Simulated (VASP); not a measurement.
# KRb2FeF6 (Fm-3m) in VASP: single point with r2SCAN

Aim: the single point of KRb2FeF6 with r2SCAN.

Everything below comes from runs of VASP 6.6.1. Logs are shortened: lines on timing, memory, paths and dates and some standing lists are left out, and cuts for length are marked.

### 1 The crystal as given

It takes space group Fm-3m (No. 225, cubic). The conventional cell has a = 8.709 Å, b = 8.709 Å, c = 8.709 Å, α = 90.00°, β = 90.00°, γ = 90.00°. F (site symmetry 4mm) is surrounded by 1 Fe at 1.92 Å. Around Rb (site symmetry -43m) lie 12 F at 3.09 Å. K (site symmetry m-3m) is surrounded by 6 F at 2.44 Å. Around Fe (site symmetry m-3m) lie 6 F at 1.92 Å.

The cell was built by a generator and needn't be a form met in nature.

### 2 Single point, r2SCAN

POSCAR reads:

```
KRb2FeF6
1.0
    0.0000000000      4.3542996600      4.3542996600
    4.3542996600      0.0000000000      4.3542996600
    4.3542996600      4.3542996600      0.0000000000
F Rb K Fe
6 2 1 1
Direct
    0.7800000000      0.2200000000      0.2200000000
    0.2200000000      0.7800000000      0.2200000000
    0.2200000000      0.7800000000      0.7800000000
    0.7800000000      0.2200000000      0.7800000000
    0.2200000000      0.2200000000      0.7800000000
    0.7800000000      0.7800000000      0.2200000000
    0.2500000000      0.2500000000      0.2500000000
    0.7500000000      0.7500000000      0.7500000000
    0.5000000000      0.5000000000      0.5000000000
    0.0000000000      0.0000000000      0.0000000000
```

INCAR.step1 reads:

```
PREC = Accurate
ENCUT = 520
ISMEAR = 1
SIGMA = 0.1138
LREAL = F
LASPH = T
NELM = 100
NBANDS = 50
GGA = PE
ALGO = Normal
EDIFF = 1E-4
LWAVE = T
LCHARG = F
```

INCAR.step2 reads:

```
PREC = Accurate
ENCUT = 520
EDIFF = 1E-6
ISMEAR = 1
SIGMA = 0.1138
LREAL = F
LASPH = T
NELM = 100
ALGO = Normal
ISIF = 2
LWAVE = F
LCHARG = F
METAGGA = R2SCAN
LMIXTAU = T
NBANDS = 50
ISTART = 1
```

KPOINTS reads:

```
regular mesh
0
Gamma
  7 7 7
```

Potentials or basis: VASP PAW PBE potentials, release 64 (F, Rb_sv, K_sv, Fe).

Run with:

```sh
$ cat potpaw_PBE.64/F/POTCAR potpaw_PBE.64/Rb_sv/POTCAR potpaw_PBE.64/K_sv/POTCAR potpaw_PBE.64/Fe/POTCAR > POTCAR
$ cp INCAR.step1 INCAR
$ mpirun -np 1 vasp_std > vasp.out
$ cp INCAR.step2 INCAR
$ mpirun -np 1 vasp_std > vasp.out
```

OUTCAR:

```text
PREC = Accurate
   ENCUT = 520
   EDIFF = 1E-6
   ISMEAR = 1
   LREAL = F
   LASPH = T
   NELM = 100
   ISIF = 2
   METAGGA = R2SCAN
   ISTART = 1

 ion  position               nearest neighbor table
   1  0.780  0.220  0.220-  10 1.92   9 2.44   7 3.09   8 3.09   8 3.09   7 3.09
   2  0.220  0.780  0.220-  10 1.92   9 2.44   7 3.09   8 3.09   8 3.09   7 3.09
   3  0.220  0.780  0.780-  10 1.92   9 2.44   8 3.09   8 3.09   7 3.09   7 3.09
   4  0.780  0.220  0.780-  10 1.92   9 2.44   8 3.09   8 3.09   7 3.09   7 3.09
   5  0.220  0.220  0.780-  10 1.92   9 2.44   7 3.09   8 3.09   8 3.09   7 3.09
   6  0.780  0.780  0.220-  10 1.92   9 2.44   8 3.09   8 3.09   7 3.09   7 3.09
   7  0.250  0.250  0.250-   1 3.09   4 3.09   6 3.09   2 3.09   3 3.09   6 3.09   3 3.09   4 3.09
                             5 3.09   1 3.09   2 3.09   5 3.09   9 3.77  10 3.77  10 3.77  10 3.77
   8  0.750  0.750  0.750-   3 3.09   4 3.09   6 3.09   1 3.09   2 3.09   6 3.09   1 3.09   4 3.09
                             5 3.09   2 3.09   3 3.09   5 3.09  10 3.77   9 3.77   9 3.77  10 3.77
   9  0.500  0.500  0.500-   1 2.44   2 2.44   3 2.44   4 2.44   5 2.44   6 2.44   7 3.77   8 3.77
                             7 3.77   7 3.77   7 3.77   8 3.77   8 3.77   8 3.77
  10  0.000  0.000  0.000-   1 1.92   2 1.92   3 1.92   4 1.92   5 1.92   6 1.92   7 3.77   8 3.77
                             8 3.77   8 3.77   8 3.77   7 3.77   7 3.77   7 3.77

  LATTYP: Found a face centered cubic cell.
 ALAT       =     8.7085993200

  Lattice vectors:

 A1 = (   0.0000000000,   4.3542996600,   4.3542996600)
 A2 = (   4.3542996600,   0.0000000000,   4.3542996600)
 A3 = (   4.3542996600,   4.3542996600,   0.0000000000)

Analysis of symmetry for initial positions (statically):
=====================================================================
 Subroutine PRICEL returns:
 Original cell was already a primitive cell.

 Routine SETGRP: Setting up the symmetry group for a
 face centered cubic supercell.

 Subroutine GETGRP returns: Found 48 space group operations
 (whereof 48 operations were pure point group operations)
 out of a pool of 48 trial point group operations.

The static configuration has the point symmetry O_h .

Analysis of symmetry for dynamics (positions and initial velocities):
=====================================================================
 Subroutine PRICEL returns:
 Original cell was already a primitive cell.

 Routine SETGRP: Setting up the symmetry group for a
 face centered cubic supercell.

 Subroutine GETGRP returns: Found 48 space group operations
 (whereof 48 operations were pure point group operations)
 out of a pool of 48 trial point group operations.

The dynamic configuration has the point symmetry O_h .

 Subroutine INISYM returns: Found 48 space group operations
 (whereof 48 operations are pure point group operations),
 and found     1 'primitive' translations

----------------------------------------------------------------------------------------

                                     Primitive cell

  volume of cell :     165.1144

  direct lattice vectors                    reciprocal lattice vectors
     0.000000000  4.354299660  4.354299660    -0.114829029  0.114829029  0.114829029
     4.354299660  0.000000000  4.354299660     0.114829029 -0.114829029  0.114829029
     4.354299660  4.354299660  0.000000000     0.114829029  0.114829029 -0.114829029

  length of vectors
     6.157909634  6.157909634  6.157909634     0.198889712  0.198889712  0.198889712

  position of ions in fractional coordinates (direct lattice)
     0.780000000  0.220000000  0.220000000
     0.220000000  0.780000000  0.220000000
     0.220000000  0.780000000  0.780000000
     0.780000000  0.220000000  0.780000000
     0.220000000  0.220000000  0.780000000
     0.780000000  0.780000000  0.220000000
     0.250000000  0.250000000  0.250000000
     0.750000000  0.750000000  0.750000000
     0.500000000  0.500000000  0.500000000
     0.000000000  0.000000000  0.000000000

  ion indices of the primitive-cell ions
   primitive index   ion index
                 1           1
                 2           2
                 3           3
                 4           4
                 5           5
                 6           6
                 7           7
                 8           8
                 9           9
                10          10

----------------------------------------------------------------------------------------

 KPOINTS: regular mesh

Automatic generation of k-mesh.
 Grid dimensions read from file:
 generate k-points for:    7    7    7

 Generating k-lattice:

  Cartesian coordinates                     Fractional coordinates (reciprocal lattice)
    -0.016404147  0.016404147  0.016404147     0.142857143  0.000000000  0.000000000
     0.016404147 -0.016404147  0.016404147     0.000000000  0.142857143  0.000000000
     0.016404147  0.016404147 -0.016404147     0.000000000  0.000000000  0.142857143

  Length of vectors
     0.028412816  0.028412816  0.028412816

  Shift w.r.t. Gamma in fractional coordinates (k-lattice)
     0.000000000  0.000000000  0.000000000

 Subroutine IBZKPT returns following result:
 ===========================================

 Found     20 irreducible k-points:

 Following reciprocal coordinates:
            Coordinates               Weight
  0.000000  0.000000  0.000000      1.000000
  0.142857  0.000000  0.000000      8.000000
  0.285714  0.000000  0.000000      8.000000
  0.428571  0.000000  0.000000      8.000000
  0.142857  0.142857  0.000000      6.000000
  0.285714  0.142857  0.000000     24.000000
[... 12 lines left out ...]
 -0.428571  0.428571  0.142857     24.000000
 -0.285714  0.428571  0.142857     24.000000
   k-points           NKPTS =     20   k-points in BZ     NKDIM =     20   number of bands    NBANDS=     50
   number of dos      NEDOS =    301   number of ions     NIONS =     10
   total plane-waves  NPLWV = 110592
   dimension x,y,z NGX =    48 NGY =   48 NGZ =   48
   dimension x,y,z NGXF=    96 NGYF=   96 NGZF=   96
   ions per type =               6   2   1   1
   NGX,Y,Z   is equivalent  to a cutoff of  12.96, 12.96, 12.96 a.u.
   NGXF,Y,Z  is equivalent  to a cutoff of  25.92, 25.92, 25.92 a.u.
 SYSTEM =  unknown system
   PREC   = accura    normal or accurate (medium, high low for compatibility)
   ISTART =      1    job   : 0-new  1-cont  2-samecut
   ICHARG =      0    charge: 1-file 2-atom 10-const
   ISPIN  =      1    spin polarized calculation?
   LNONCOLLINEAR =      F non collinear calculations
   LSORBIT =      F    spin-orbit coupling
   LASPH  =      T    aspherical Exc in radial PAW
   ENCUT  =  520.0 eV  38.22 Ry    6.18 a.u.  11.45 11.45 11.45*2*pi/ulx,y,z
   NELM   =    100;   NELMIN=  2; NELMDL=  0     # of ELM steps
   EDIFF  = 0.1E-05   stopping-criterion for ELM
   LREAL  =      F    real-space projection
   EDIFFG = 0.1E-04   stopping-criterion for IOM
   NSW    =      0    number of steps for IOM
   IBRION =     -1    ionic relax: 0-MD 1-quasi-New 2-CG
   NFREE  =      0    steps in history (QN), initial steepest desc. (CG)
   ISIF   =      2    stress and relaxation
   ISYM   =      2    0-nonsym 1-usesym 2-fastsym
   POTIM  = 0.5000    time-step for ionic-motion
   TEBEG  =    0.0;   TEEND  =   0.0 temperature during run
   PSTRESS=    0.0 pullay stress
   NELECT =      77.0000    total number of electrons
   NUPDOWN=      -1.0000    fix difference up-down
   EMIN   =  10.00;   EMAX   =-10.00  energy-range for DOS
   EFERMI =   0.00;   METHOD = LEGACY
   ISMEAR =     1;   SIGMA  =   0.11  broadening in eV -4-tet -1-fermi 0-gaus
   EFERMI_NEDOS =   21; number of points for ismear=-14 and -15
   IALGO  =     38    algorithm
   IMIX   =      4    mixing-type and parameters
     AMIX     =   0.40;   BMIX     =  1.00
     AMIX_MAG =   1.60;   BMIX_MAG =  1.00
  volume/ion in A,a.u.               =      16.51       111.42
  Fermi-wavevector in a.u.,A,eV,Ry     =   1.269531  2.399066 21.928643  1.611710
  Thomas-Fermi vector in A             =   2.402568
   LORBIT       =      0    0 simple, 1 ext, 2 COOP (PROOUT), +10 PAW based schemes
   METAGGA = R2SCAN    functional components
   LHFCALC =     F    Hartree Fock is set to
   AEXX    =    0.0000 exact exchange contribution
   IVDW    =     0    specifies the selected vdW correction
   LEPSILON=     F    determine dielectric tensor
   LRPA    =     F    only Hartree local field effects (RPA)
 non-spin polarized calculation
 Methfessel and Paxton  Order N= 1 SIGMA  =   0.11
  energy-cutoff  :      520.00
  volume of cell :      165.11
 maximum number of plane-waves:      4477
 NGX is ok and might be reduce to    48
   NGX = 23   NGY = 23   NGZ = 23

 number of electron      76.9999966 magnetization

 Free energy of the ion-electron system (eV)
  ---------------------------------------------------
  ext. energy  EPLUGINS =         0.00000000
  ---------------------------------------------------
  free energy    TOTEN  =       -93.68210355 eV

  energy without entropy =      -93.64129662  energy(sigma->0) =      -93.66850124

 E-fermi :  -0.4035     XC(G=0):  -9.5486

 val. band max:       -0.4165884853   @ k =   0.4286   0.4286   0.0000
 cond. band min:       1.9416771838   @ k =  -0.4286   0.4286   0.0000
 fundamental gap:      2.3582656691
 Fermi energy:        -0.4035404482

 k-point     1 :       0.0000    0.0000    0.0000
  band No.  band energies     occupation
      1     -29.2046      2.00000
      2     -26.3791      2.00000
      3     -26.3189      2.00000
      4     -24.0442      2.00000
      5     -23.7427      2.00000
      6     -23.7427      2.00000
[... 42 lines left out ...]
     49       8.6403      0.00000
     50       8.6403      0.00000

 k-point     2 :       0.1429    0.0000    0.0000
  band No.  band energies     occupation
      1     -29.2042      2.00000
      2     -26.3749      2.00000
      3     -26.3206      2.00000
      4     -24.0610      2.00000
      5     -23.7393      2.00000
      6     -23.7393      2.00000
[... 42 lines left out ...]
     49       8.6471      0.00000
     50       8.6628      0.00000

 k-point     3 :       0.2857    0.0000    0.0000
  band No.  band energies     occupation
      1     -29.2032      2.00000
      2     -26.3639      2.00000
      3     -26.3260      2.00000
      4     -24.0952      2.00000
      5     -23.7301      2.00000
      6     -23.7301      2.00000
[... 42 lines left out ...]
     49       8.6496      0.00000
     50       8.6496      0.00000

 k-point     4 :       0.4286    0.0000    0.0000
  band No.  band energies     occupation
      1     -29.2025      2.00000
      2     -26.3495      2.00000
      3     -26.3358      2.00000
      4     -24.1203      2.00000
      5     -23.7177      2.00000
      6     -23.7177      2.00000
[... 787 lines left out ...]
 k-point    19 :      -0.4286    0.4286    0.1429
  band No.  band energies     occupation
      1     -29.2020      2.00000
      2     -26.3476      2.00000
      3     -26.3329      2.00000
      4     -24.1139      2.00000
      5     -23.7449      2.00000
      6     -23.7312      2.00000
[... 42 lines left out ...]
     49       9.0182      0.00000
     50       9.5004      0.00000

 k-point    20 :      -0.2857    0.4286    0.1429
  band No.  band energies     occupation
      1     -29.2019      2.00000
      2     -26.3413      2.00000
      3     -26.3388      2.00000
      4     -24.1191      2.00000
      5     -23.7383      2.00000
      6     -23.7379      2.00000
[... 42 lines left out ...]
     49       9.0923      0.00000
     50       9.3142      0.00000

------------------------ aborting loop because EDIFF is reached ----------------------------------------

  FORCE on cell =-STRESS in cart. coord.  units (eV):
  Direction    XX          YY          ZZ          XY          YZ          ZX
  --------------------------------------------------------------------------------------
  -------------------------------------------------------------------------------------
  Total       -2.2950376     -2.2950376     -2.2950376      0.0000000     -0.0000000     -0.0000000
  in kB      -22.2697559    -22.2697559    -22.2697559      0.0000000     -0.0000000     -0.0000000
  external PRESSURE =     -22.2697559 kB  Pullay stress =       0.0000000 kB

 VOLUME and BASIS-vectors are now :
 -----------------------------------------------------------------------------
  energy-cutoff  :      520.00
  volume of cell :      165.11
      direct lattice vectors                 reciprocal lattice vectors
     0.000000000  4.354299660  4.354299660    -0.114829029  0.114829029  0.114829029
     4.354299660  0.000000000  4.354299660     0.114829029 -0.114829029  0.114829029
     4.354299660  4.354299660  0.000000000     0.114829029  0.114829029 -0.114829029

 POSITION                                       TOTAL-FORCE (eV/Angst)
 -----------------------------------------------------------------------------------
      1.91589      4.35430      4.35430        -1.023352      0.000000     -0.000000
      4.35430      1.91589      4.35430        -0.000000     -1.023352     -0.000000
      6.79271      4.35430      4.35430         1.023352      0.000000     -0.000000
      4.35430      6.79271      4.35430        -0.000000      1.023352     -0.000000
      4.35430      4.35430      1.91589        -0.000000      0.000000     -1.023352
      4.35430      4.35430      6.79271        -0.000000      0.000000      1.023352
      2.17715      2.17715      2.17715        -0.000000     -0.000000     -0.000000
      6.53145      6.53145      6.53145         0.000000      0.000000     -0.000000
      4.35430      4.35430      4.35430        -0.000000      0.000000     -0.000000
      0.00000      0.00000      0.00000        -0.000000      0.000000     -0.000000
 -----------------------------------------------------------------------------------
    total drift:                                0.000000      0.000000     -0.000000

  FREE ENERGIE OF THE ION-ELECTRON SYSTEM (eV)
  ---------------------------------------------------
  free  energy   TOTEN  =       -93.6821035468 eV

  energy  without entropy=      -93.6412966186  energy(sigma->0) =      -93.66850124
```

Wall time 10 min (1 thread of Intel Xeon Platinum 8259CL at 2.50GHz (Skylake/Cascade Lake), shared host); peak memory 0.46 GiB.

Results:

- Free energy: -93.6821 eV
- Pressure: -2.2 GPa
- Largest force: 1.023 eV/Å
- Band gap on the k mesh: none (metal or under the smearing width)

Forces in eV/Å, atoms in the order of the input:
```
F   -1.023  0.000  0.000
F    0.000 -1.023  0.000
F    1.023  0.000  0.000
F    0.000  1.023  0.000
F    0.000  0.000 -1.023
F    0.000  0.000  1.023
Rb   0.000  0.000  0.000
Rb   0.000  0.000  0.000
K    0.000  0.000  0.000
Fe   0.000  0.000  0.000
```

Caveat: the PAW data sets were made with another functional, which shifts forces and pressure a little; an odd number of electrons without spin polarisation forces a metal; a magnetic or distorted state may lie lower; the run has no spin polarisation; semilocal functionals often make such compounds metallic where correlation or magnetic order opens a gap, which also shifts bond lengths.
